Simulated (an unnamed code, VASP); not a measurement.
# Cross-check of SnGe between VASP and the unnamed code

Wanted: the spread between two codes on one cell, functional and k mesh. The cell is generated by rule, not measured, and may not be a known phase. The cell is taken from a series of runs on this material, whose earlier steps may have relaxed, scaled, displaced or heated it; both programs get it as it stands.

Main program and level: unnamed code; plane waves, with VASP 6.6.1 beside it; LDA.

The structure was built from a prototype and need not be the compound's stable phase.

**1. The structure**

Symmetry: Pmma, No. 51, orthorhombic system. The conventional cell has a = 4.271 Å, b = 4.280 Å, c = 6.088 Å, α = 90.00°, β = 90.00°, γ = 90.00°. Nearest to Ge lie 2 Ge at 2.51 Å and 2 Sn at 2.62 Å. Sn has 2 Ge at 2.62 Å and 2 Sn at 2.75 Å nearest. Farther neighbours are not listed.

**2. The unnamed code: zone-centre phonons, LDA**

The unnamed code runs on its PAW soft_1 files.

Second derivatives magnify differences that forces hide, and they need a tight electronic threshold.

The input, input.yaml:

```yaml
crystal:
  lattice:
    - [4.2712850124, 0.0, 0.0]
    - [0.0, 4.28046984, 0.0]
    - [0.0, 0.0, 6.0875933002]
  atoms:
    - { symbol: Ge, position: [0.0, 0.0, 0.0165443615] }
    - { symbol: Ge, position: [0.5, 0.0, 0.2334556385] }
    - { symbol: Sn, position: [0.5, 0.5, 0.4826434399] }
    - { symbol: Sn, position: [0.0, 0.5, 0.7673565601] }
kpoints:
  mp_grid: { grid: [8, 8, 5] }
hamiltonian:
  xc: lda
  pseudopotentials: { kind: paw, paw: { folder: soft_1 }, xc_functional: pbe }
scf:
  occupations: { method: gaussian, width: 0.02 }
output:
  eigenvalues: true
phonons:
  method: dfpt
```

Command:

```console
$ dft run input.yaml --threads 8 --pin off --max-ram 20480MiB --backend cpu --events-out ev --progress --plain --runs-dir out
```

Numbers of over 12 decimals in the logs are rounded to 6 here.

Log:

```text
zone centre: on kpoints.mp_grid the ground state, and the responses unless they are solved on pairs of k-points, stand on 75 of the mesh's 320 k-points, reduced under 4 symmetry operations, with k and −k counted as one. Each operation leaves every solved displacement unchanged or reverses it
Engine: dft, aarch64-unknown-linux-gnu
Pseudopotentials: kind: paw
Pseudopotential: Ge, paw, valence charge 14, recommended cutoff 420 eV (normal), soft_1/Ge.paw
Pseudopotential: Sn, paw, valence charge 14, recommended cutoff 420 eV (normal), soft_1/Sn.paw
Functional definition: SPW92
  exchange = slater_x
  correlation = pw_c
Crystal: 4 atoms, lattice volume = 111.300 Å³
Basis set: ecut = 420 eV, 2169 PW (Γ), exchange–correlation on 60×60×96 points (8 copies of the dense FFT grid, shifted against one another)
Bands: 34, of which v1, the nominal top of the filled ones, is band 28 counted from 1 (27 counted from 0)
Symmetry: 8 space group operations
k-points: 75 of 320 (irreducible under 4 space group operations, time reversal used)
Non-local potential: Ge, projectors of the file, l = 0: 2, l = 1: 2, l = 2: 3, l = 3: 1
Non-local potential: Sn, projectors of the file, l = 0: 2, l = 1: 2, l = 2: 2, l = 3: 1
PAW form: soft (Blöchl's): semilocal exchange-correlation on the pseudo side does not see the compensation charge
PAW frozen core: Ge, regenerated for the run's functional, and the local potential with it (the file was generated under x = pbe(κ = 0.804, μ = 0.219515), c = pbe(β = 0.066725))
PAW frozen core: Sn, regenerated for the run's functional, and the local potential with it (the file was generated under x = pbe(κ = 0.804, μ = 0.219515), c = pbe(β = 0.066725))
PAW one-centre angular grid: Ge, 590 points (default); XC on 64 Gauss nodes
PAW one-centre angular grid: Sn, 590 points (default); XC on 64 Gauss nodes
Initial density: superposition of atomic densities (chi_scale 0.1, normalization cell, long waves kept (reshape's long-wave potential 0.01 eV rms))
Initial wavefunctions: pseudopotential atomic-orbital guess
Functional: x = slater, c = lda
SCF iter   1: F=—  HF=-20190.607653 eV  |F-HF|=—  |Δ(HF+E_count)|=         —  Δρ=2.73e-2  dr2=8.73e-1  ethr=3.10e-3  ⟨swp⟩=7.0  Hψ=11492  notcnv=0
preconditioner: auto → Resta (q_TF=auto, 2.433 Å⁻¹)  ε∞=2.6  [insulator: Δε(μ)=0.021 eV  Ē_g=20.867 eV  σ=0.020 eV  W_gap=0.55  n_scr=28 (ndim 8)  ℏωp=26.3 eV  f_vac=0.001  D(μ)=0.54/eV (n_scr^D=0)  ε∞_Penn≈2.6]
SCF iter   2: F=—  HF=-20190.421808 eV  |F-HF|=—  |Δ(HF+E_count)|=   1.86e-1  Δρ=1.53e-2  dr2=2.85e-1  ethr=1.56e-3  ⟨swp⟩=2.0  Hψ=3471  notcnv=0  defer=124
SCF iter   3: F=—  HF=-20190.347881 eV  |F-HF|=—  |Δ(HF+E_count)|=   7.39e-2  Δρ=1.45e-3  dr2=3.07e-3  ethr=5.08e-4  ⟨swp⟩=2.3  Hψ=3372  notcnv=0  defer=126
SCF iter   4: F=—  HF=-20190.348004 eV  |F-HF|=—  |Δ(HF+E_count)|=   1.22e-4  Δρ=7.28e-4  dr2=5.19e-4  ethr=5.49e-6  ⟨swp⟩=2.0  Hψ=4845  notcnv=0  defer=126
SCF iter   5: F=—  HF=-20190.348178 eV  |F-HF|=—  |Δ(HF+E_count)|=   1.74e-4  Δρ=2.17e-4  dr2=5.39e-5  ethr=9.26e-7  ⟨swp⟩=2.0  Hψ=4497  notcnv=0  defer=126
SCF iter   6: F=—  HF=-20190.348146 eV  |F-HF|=—  |Δ(HF+E_count)|=   3.19e-5  Δρ=6.57e-5  dr2=7.58e-6  ethr=9.62e-8  ⟨swp⟩=2.0  Hψ=4522  notcnv=0  defer=126
SCF iter   7: F=—  HF=-20190.348146 eV  |F-HF|=—  |Δ(HF+E_count)|=   2.66e-7  Δρ=2.10e-5  dr2=2.92e-7  ethr=1.35e-8  ⟨swp⟩=2.8  Hψ=4430  notcnv=0  defer=126
SCF iter   8: F=—  HF=-20190.348145 eV  |F-HF|=—  |Δ(HF+E_count)|=   8.87e-7  Δρ=3.91e-6  dr2=1.96e-8  ethr=5.21e-10  ⟨swp⟩=2.0  Hψ=4496  notcnv=0  defer=126
SCF iter   9: F=—  HF=-20190.348145 eV  |F-HF|=—  |Δ(HF+E_count)|=   4.61e-9  Δρ=8.95e-7  dr2=6.46e-10  ethr=3.51e-11  ⟨swp⟩=2.0  Hψ=3772  notcnv=0  defer=126
SCF iter  10: F=—  HF=-20190.348145 eV  |F-HF|=—  |Δ(HF+E_count)|=  3.06e-10  Δρ=1.97e-7  dr2=4.16e-11  ethr=1.15e-12  ⟨swp⟩=2.0  Hψ=4524  notcnv=0  defer=126
SCF iter  11: F=-20190.348145 eV  HF=-20190.348145 eV  |F-HF|=7.28e-12  |Δ(HF+E_count)|=  1.46e-11  Δρ=2.73e-8  dr2=1.01e-12  ethr=1.00e-12  ⟨swp⟩=12.2  Hψ=13219  notcnv=0
SCF 1 converged in 11 iterations: F = -20190.348145 eV  dr2 = 1.01e-12
  greatest PAW one-centre occupation: 0.998 electrons in one spin orbital (limit 2), on the Ge atom at site 1 (counted from 0), in its partial waves of l = 2
DFPT response loops at Γ: preconditioner auto → Kerker (q_TF=auto, 2.433 Å⁻¹) (partly filled bands, converged f_vac=0.064); β = 1.00, the filter's whole step (`scf.mixing.beta` (0.50) is not read by the response loops under this deck's `scf.mixing.preconditioner`; to damp them name `kerker` or `kerker_dos`, under which they read `scf.mixing.beta`, and type it under 1.00, their step now; both keys bind the ground state too); Broyden in place of MSR1
SCF converged after 11 iterations
Free energy (F): -20190.348145 eV
Harris-Foulkes:  -20190.348145 eV  (|F-HF|=7.28e-12)
Internal energy: -20190.348126 eV  (E = F + TS)
E sigma→0 (E₀):  -20190.348136 eV
Entropy (-TS):   -0.000020 eV (-0.005 meV/atom)
Fermi energy:    8.040228 eV
--- Per-component energies (eV) ---
  E_band       = -556.289260
  E_kinetic    = 526.169644
  E_local      = -7202.562155  (includes V_loc(G=0)·N_el)
  E_nonlocal   = 739.598075
  E_hartree    = 3457.311986
  E_xc         = -393.179487
  E_vxc        = -293.962355  (∫ρ·V_xc dr)
  E_paw        = -12319.032814  (= ΣΔE_a)
  E_vpaw       = -1240.157039  (= ΣTr[D̂ρ^β])
  E_aug_tail   = 0.000576  (compensation charges beyond the density's cutoff)
  E_ewald      = -5003.320386
  E_core_change = 4.666435  (= ΣΔE_core)
  E_smearing   = -0.000020  (= −TS)
  E_closure    = 0.000000  (closes the sum)
  Σ components = -20190.348145   (vs F -20190.348145, Δ=0.00e0)
--- Band table (eV; the first three rows and the last of 75) ---
  k-point 0: bands = [... 24 lower, 5.2890, 7.1443, 8.0662, 8.1656, 8.3289, 8.7990, 9.0138, 10.4303, ... 2 higher]
  k-point 1: bands = [... 24 lower, 5.4377, 5.9621, 7.6089, 7.7768, 8.5051, 8.9210, 9.7152, 10.3642, ... 2 higher]
  k-point 2: bands = [... 24 lower, 5.5834, 5.8384, 6.7791, 7.0566, 8.6505, 9.0492, 10.1372, 10.8969, ... 2 higher]
  k-point 74: bands = [... 24 lower, 4.6465, 4.6465, 4.6773, 4.6773, 10.9688, 10.9688, 11.1215, 11.1215, ... 2 higher]
--- Phonons (Γ-DFPT): 6 representative perturbations + reference, on 75 of 320 k-points (Σ response iterations 18) ---
  k mesh reduced under 4 symmetry operations, with k and −k counted as one. Each operation leaves every solved displacement unchanged or reverses it
  ASR residual: 4.292e-5 → 0.000e0 eV/Å²; symmetrization residual: 1.501e-5 eV/Å²
  ASR residual per site (eV/Å²): 2.74e-5 2.74e-5 4.29e-5 4.29e-5
  Γ frequencies (cm⁻¹): 0.00 0.00 0.00 44.86 50.53 177.66 186.90 195.85 220.86 235.47 236.10 240.67
  non-analytic LO–TO correction: not included (Born effective charges unavailable; polar crystals: no LO–TO splitting at Γ)
```

It took 30 s on 8 threads of Arm Neoverse V1, shared host; peak memory 1.2 GiB.

**3. VASP: zone-centre phonons, LDA**

The same cell, functional (in two slightly different forms), mesh and smearing now go to VASP, with its own data sets.

Lines of VASP's logs that name or quote its potential files are left out.

The input, INCAR:

```
SYSTEM = SnGe
PREC = Accurate
ENCUT = 500
EDIFF = 1E-08
NELM = 120
ISMEAR = 0
SIGMA = 0.02
LREAL = .FALSE.
ALGO = Normal
GGA = CA
NBANDS = 34
LORBIT = 11
LWAVE = .FALSE.
LCHARG = .FALSE.
ISIF = 2
IBRION = 8
LASPH = .TRUE.
GGA_COMPAT = .FALSE.
KPAR = 2
```

The input, POSCAR:

```
SnGe
1.0
    4.2712850124      0.0000000000      0.0000000000
    0.0000000000      4.2804698400      0.0000000000
    0.0000000000      0.0000000000      6.0875933002
Ge Sn
2 2
Direct
    0.0000000000      0.0000000000      0.0165443615
    0.5000000000      0.0000000000      0.2334556385
    0.5000000000      0.5000000000      0.4826434399
    0.0000000000      0.5000000000      0.7673565601
```

The input, KPOINTS:

```
Automatic mesh
0
Gamma
8 8 5
0 0 0
```

The projector-augmented-wave data sets are Ge_d and Sn_d (LDA family, release 64).

Command:

```console
$ mpirun -np 2 vasp_std
```

Log:

```text
[banner, memory and clock lines left out]
running    2 mpi-ranks, on    1 nodes
 distrk:  each k-point on    1 cores,    2 groups
 distr:  one band on    1 cores,    1 groups

 POSCAR found type information on POSCAR GeSn
 POSCAR found :  2 types and       4 ions
 LDA part: xc-table for (Slater(with rela. corr.)+CA(PZ))
 , standard interpolation
 POSCAR, INCAR and KPOINTS ok, starting setup
 FFT: planning ... GRIDC
 FFT: planning ... GRID_SOFT
 FFT: planning ... GRID
 WAVECAR not read
 entering main loop
       N       E                     dE             d eps       ncg     rms          rms(c)
DAV:   1     0.518099594765E+03    0.51810E+03   -0.28490E+04  5546   0.348E+03
DAV:   2     0.776768187770E+02   -0.44042E+03   -0.43312E+03  5100   0.753E+02
DAV:   3    -0.138563196315E+02   -0.91533E+02   -0.90685E+02  5694   0.234E+02
DAV:   4    -0.192671617879E+02   -0.54108E+01   -0.53963E+01  5856   0.661E+01
DAV:   5    -0.193949633844E+02   -0.12780E+00   -0.12776E+00  6400   0.106E+01    0.470E+00
DAV:   6    -0.191771051156E+02    0.21786E+00   -0.16478E-01  6478   0.312E+00    0.271E+00
DAV:   7    -0.190794351914E+02    0.97670E-01   -0.20159E-01  5452   0.288E+00    0.248E-01
DAV:   8    -0.190799813475E+02   -0.54616E-03   -0.17767E-02  5798   0.118E+00    0.130E-01
DAV:   9    -0.190802231832E+02   -0.24184E-03   -0.17619E-03  6548   0.259E-01    0.480E-02
DAV:  10    -0.190802335129E+02   -0.10330E-04   -0.17493E-04  6634   0.143E-01    0.190E-02
DAV:  11    -0.190802412229E+02   -0.77099E-05   -0.31258E-05  5670   0.471E-02    0.508E-03
DAV:  12    -0.190802407332E+02    0.48969E-06   -0.26078E-06  6872   0.141E-02    0.207E-03
DAV:  13    -0.190802408372E+02   -0.10403E-06   -0.42553E-07  5836   0.389E-03    0.622E-04
DAV:  14    -0.190802408294E+02    0.77689E-08   -0.38089E-08  4584   0.146E-03
   1 F= -.19080241E+02 E0= -.19080232E+02  d E =-.185372E-04
 Linear response reoptimize wavefunctions to high precision
DAV:   1    -0.190802408302E+02   -0.78398E-09   -0.72749E-09  4074   0.746E-04
DAV:   2    -0.190802408303E+02   -0.81855E-10   -0.73736E-10  2854   0.239E-04
 Linear response DOF=           6
 Linear response progress:
  Degree of freedom:   1/  6
       N       E                     dE             d eps       ncg     rms          rms(c)
RMM:   1    -0.191463198616E+00   -0.19146E+00    0.77142E+00 10253   0.352E+01
RMM:   2    -0.198748309549E+00   -0.72851E-02   -0.14595E-02 12345   0.722E-01    0.675E-02
RMM:   3    -0.198940742663E+00   -0.19243E-03   -0.16278E-03 13331   0.263E-01    0.386E-02
RMM:   4    -0.198954722997E+00   -0.13980E-04   -0.34379E-04 13741   0.813E-02    0.594E-03
RMM:   5    -0.198949927099E+00    0.47959E-05   -0.81574E-05 12907   0.302E-02    0.303E-03
RMM:   6    -0.198956681004E+00   -0.67539E-05   -0.36518E-05 12697   0.104E-02    0.104E-03
RMM:   7    -0.198959177979E+00   -0.24970E-05   -0.10368E-05 13239   0.427E-03    0.329E-04
RMM:   8    -0.198958417310E+00    0.76067E-06    0.23720E-06 13171   0.194E-03    0.182E-04
RMM:   9    -0.198958783883E+00   -0.36657E-06    0.60886E-06 13819   0.964E-04    0.617E-05
RMM:  10    -0.198959376891E+00   -0.59301E-06    0.13545E-06 13871   0.521E-04    0.232E-05
RMM:  11    -0.198959768147E+00   -0.39126E-06   -0.30223E-06 14009   0.311E-04    0.132E-05
RMM:  12    -0.198959760125E+00    0.80216E-08   -0.35832E-07 13665   0.202E-04    0.476E-06
RMM:  13    -0.198959795144E+00   -0.35018E-07    0.29108E-07 13916   0.145E-04    0.389E-06
RMM:  14    -0.198959843627E+00   -0.48484E-07    0.55615E-08 14587   0.114E-04    0.219E-06
RMM:  15    -0.198959864745E+00   -0.21118E-07    0.51183E-08 14927   0.975E-05    0.603E-07
RMM:  16    -0.198959868162E+00   -0.34163E-08   -0.11889E-07 14519   0.873E-05    0.107E-06
RMM:  17    -0.198959872251E+00   -0.40892E-08    0.71219E-08 14390   0.816E-05    0.758E-07
 first order change of Fermi-energy   0.77782E-04
 force on displaced ion       1 direction 1 :  -7.606   0.000  -0.001
 Linear response progress:
  Degree of freedom:   2/  6
       N       E                     dE             d eps       ncg     rms          rms(c)
RMM:   1    -0.190807616513E+00   -0.19081E+00    0.81002E+00 10177   0.362E+01
RMM:   2    -0.198521910225E+00   -0.77143E-02   -0.15612E-02 12134   0.811E-01    0.614E-02
RMM:   3    -0.198606987278E+00   -0.85077E-04   -0.14730E-03 13218   0.262E-01    0.357E-02
RMM:   4    -0.198594415371E+00    0.12572E-04   -0.23004E-04 13807   0.996E-02    0.756E-03
RMM:   5    -0.198621094402E+00   -0.26679E-04   -0.41208E-05 13195   0.376E-02    0.357E-03
RMM:   6    -0.198647456670E+00   -0.26362E-04   -0.71504E-06 13271   0.143E-02    0.111E-03
RMM:   7    -0.198651205577E+00   -0.37489E-05   -0.22124E-06 13168   0.657E-03    0.705E-04
RMM:   8    -0.198654118173E+00   -0.29126E-05   -0.87425E-07 13546   0.337E-03    0.118E-04
RMM:   9    -0.198653760150E+00    0.35802E-06   -0.53678E-06 13429   0.187E-03    0.160E-04
RMM:  10    -0.198653777811E+00   -0.17662E-07    0.91699E-07 13988   0.108E-03    0.133E-04
RMM:  11    -0.198654657701E+00   -0.87989E-06   -0.90527E-07 13529   0.677E-04    0.310E-05
RMM:  12    -0.198654989373E+00   -0.33167E-06   -0.68225E-07 13761   0.444E-04    0.693E-06
RMM:  13    -0.198655069554E+00   -0.80181E-07   -0.90479E-07 14068   0.300E-04    0.882E-06
[...]
RMM:  14    -0.202781120751E+00   -0.56657E-07    0.29391E-08 10247   0.148E-04    0.308E-06
RMM:  15    -0.202781122934E+00   -0.21835E-08    0.38714E-08 10037   0.117E-04    0.137E-06
 first order change of Fermi-energy  -0.15369E+00
 force on displaced ion       1 direction 3 :   0.000   0.000 -10.153
 Linear response progress:
  Degree of freedom:   4/  6
       N       E                     dE             d eps       ncg     rms          rms(c)
RMM:   1    -0.216477650121E+00   -0.21648E+00    0.78913E-01  8346   0.821E+00
RMM:   2    -0.223184775686E+00   -0.67071E-02   -0.23306E-02 13406   0.861E-01    0.703E-02
RMM:   3    -0.223424381575E+00   -0.23961E-03   -0.19628E-03 13304   0.314E-01    0.315E-02
RMM:   4    -0.223380128961E+00    0.44253E-04   -0.18361E-04 13978   0.147E-01    0.132E-02
RMM:   5    -0.223405007071E+00   -0.24878E-04   -0.20710E-05 14056   0.842E-02    0.513E-03
RMM:   6    -0.223419429338E+00   -0.14422E-04   -0.36188E-06 13542   0.415E-02    0.229E-03
RMM:   7    -0.223426143202E+00   -0.67139E-05   -0.12495E-05 13828   0.206E-02    0.119E-03
RMM:   8    -0.223425839268E+00    0.30393E-06   -0.35338E-06 14082   0.107E-02    0.126E-03
RMM:   9    -0.223423369240E+00    0.24700E-05   -0.60999E-06 13697   0.521E-03    0.258E-03
RMM:  10    -0.223428544369E+00   -0.51751E-05   -0.16886E-06 13231   0.273E-03    0.289E-04
RMM:  11    -0.223428170779E+00    0.37359E-06   -0.27303E-06 13978   0.134E-03    0.175E-04
RMM:  12    -0.223428130226E+00    0.40553E-07   -0.11984E-06 13221   0.703E-04    0.115E-04
RMM:  13    -0.223428058648E+00    0.71578E-07   -0.34899E-07 13928   0.425E-04    0.112E-04
RMM:  14    -0.223427969530E+00    0.89118E-07   -0.24697E-07 13881   0.259E-04    0.120E-04
RMM:  15    -0.223427683666E+00    0.28586E-06   -0.22927E-07 14020   0.183E-04    0.138E-05
RMM:  16    -0.223427668973E+00    0.14693E-07   -0.27975E-07 13642   0.142E-04    0.323E-06
RMM:  17    -0.223427678334E+00   -0.93610E-08   -0.11098E-07 13145   0.122E-04    0.201E-06
RMM:  18    -0.223427684356E+00   -0.60225E-08   -0.13820E-07 12395   0.111E-04    0.218E-06
RMM:  19    -0.223427695366E+00   -0.11009E-07   -0.75550E-08 11924   0.106E-04    0.665E-07
RMM:  20    -0.223427700273E+00   -0.49074E-08   -0.95730E-08 11864   0.103E-04    0.119E-07
 first order change of Fermi-energy   0.13754E-03
 force on displaced ion       3 direction 1 :  -8.815   0.000  -0.001
 Linear response progress:
  Degree of freedom:   5/  6
       N       E                     dE             d eps       ncg     rms          rms(c)
RMM:   1    -0.217745418223E+00   -0.21775E+00    0.66264E-01  8422   0.784E+00
RMM:   2    -0.223782573038E+00   -0.60372E-02   -0.26351E-02 11962   0.109E+00    0.917E-02
RMM:   3    -0.224014971823E+00   -0.23240E-03   -0.46781E-03 13212   0.534E-01    0.346E-02
RMM:   4    -0.224012642454E+00    0.23294E-05   -0.12626E-03 14087   0.279E-01    0.191E-02
RMM:   5    -0.224034268767E+00   -0.21626E-04   -0.29461E-04 14047   0.124E-01    0.945E-03
RMM:   6    -0.224053220306E+00   -0.18952E-04   -0.70451E-05 14400   0.587E-02    0.416E-03
RMM:   7    -0.224059936698E+00   -0.67164E-05   -0.13353E-05 13994   0.224E-02    0.150E-03
RMM:   8    -0.224062279428E+00   -0.23427E-05   -0.33751E-06 13770   0.986E-03    0.449E-04
RMM:   9    -0.224061485120E+00    0.79431E-06   -0.14776E-07 13871   0.436E-03    0.123E-04
RMM:  10    -0.224062374614E+00   -0.88949E-06   -0.47144E-07 14017   0.215E-03    0.456E-05
RMM:  11    -0.224062888304E+00   -0.51369E-06   -0.79077E-08 13934   0.118E-03    0.387E-05
RMM:  12    -0.224063084215E+00   -0.19591E-06    0.11723E-08 13892   0.656E-04    0.253E-05
RMM:  13    -0.224063338479E+00   -0.25426E-06   -0.46536E-08 14066   0.387E-04    0.284E-05
RMM:  14    -0.224063140064E+00    0.19841E-06    0.85892E-09 13501   0.251E-04    0.379E-05
RMM:  15    -0.224063238431E+00   -0.98367E-07   -0.10525E-08 12396   0.179E-04    0.137E-05
RMM:  16    -0.224063220772E+00    0.17659E-07   -0.70432E-09 11625   0.138E-04    0.220E-05
RMM:  17    -0.224063309353E+00   -0.88581E-07    0.82843E-09 12668   0.116E-04    0.235E-06
RMM:  18    -0.224063294221E+00    0.15131E-07   -0.83912E-09 11685   0.103E-04    0.223E-06
RMM:  19    -0.224063295281E+00   -0.10594E-08    0.15728E-08 11335   0.972E-05    0.247E-06
 first order change of Fermi-energy  -0.19487E-04
 force on displaced ion       3 direction 2 :   0.000  -8.523   0.001
 Linear response progress:
  Degree of freedom:   6/  6
       N       E                     dE             d eps       ncg     rms          rms(c)
RMM:   1    -0.224265949648E+00   -0.22427E+00    0.60585E-01  5976   0.798E+00
RMM:   2    -0.230604841450E+00   -0.63389E-02   -0.28033E-02  8578   0.130E+00    0.871E-02
RMM:   3    -0.230735334969E+00   -0.13049E-03   -0.35797E-03  8867   0.554E-01    0.383E-02
RMM:   4    -0.230699683536E+00    0.35651E-04   -0.92852E-04  9475   0.271E-01    0.170E-02
RMM:   5    -0.230704125530E+00   -0.44420E-05   -0.29296E-04  9476   0.131E-01    0.677E-03
RMM:   6    -0.230718918591E+00   -0.14793E-04   -0.10977E-04  9735   0.706E-02    0.415E-03
RMM:   7    -0.230730183418E+00   -0.11265E-04   -0.36523E-05  9854   0.311E-02    0.263E-03
RMM:   8    -0.230737815017E+00   -0.76316E-05   -0.14829E-05  9753   0.148E-02    0.146E-03
RMM:   9    -0.230740577378E+00   -0.27624E-05   -0.61249E-06  9607   0.735E-03    0.614E-04
RMM:  10    -0.230741553667E+00   -0.97629E-06    0.46039E-07  9478   0.370E-03    0.693E-05
RMM:  11    -0.230741545191E+00    0.84758E-08    0.12432E-06  9978   0.184E-03    0.118E-04
RMM:  12    -0.230742659511E+00   -0.11143E-05    0.63827E-07  9868   0.948E-04    0.618E-05
RMM:  13    -0.230742282340E+00    0.37717E-06    0.55925E-07  9349   0.552E-04    0.998E-05
RMM:  14    -0.230742710308E+00   -0.42797E-06    0.31264E-07  9911   0.325E-04    0.362E-05
RMM:  15    -0.230742806931E+00   -0.96623E-07    0.17345E-07  9925   0.218E-04    0.239E-05
RMM:  16    -0.230742943531E+00   -0.13660E-06    0.19070E-08 10021   0.159E-04    0.618E-06
RMM:  17    -0.230742922644E+00    0.20886E-07    0.10217E-07  9902   0.127E-04    0.106E-05
RMM:  18    -0.230743007540E+00   -0.84896E-07    0.14399E-08  9631   0.112E-04    0.809E-07
RMM:  19    -0.230742996026E+00    0.11514E-07    0.18288E-08  9896   0.101E-04    0.965E-07
RMM:  20    -0.230743002033E+00   -0.60066E-08   -0.95327E-09  9122   0.947E-05    0.901E-07
 first order change of Fermi-energy  -0.57998E+00
 force on displaced ion       3 direction 3 :   0.000   0.000 -10.731
 Linear response finished
```

(Continued in part 2 of 2.)

[Lines on the potential files, build, host, timing and source positions are cut from VASP's logs without a mark.]

[Logs are printed without paths, hosts, clocks, repeated set-up lines and the standing remarks that a program may print on its own settings, such as how far it seeks lower states.]

[Hosts, paths, dates, database ids (printed as entryN), source tags and the programs' standing remarks are cut or masked in the printed files.]

[VASP runs that did not converge can be left out without a line of their own.]
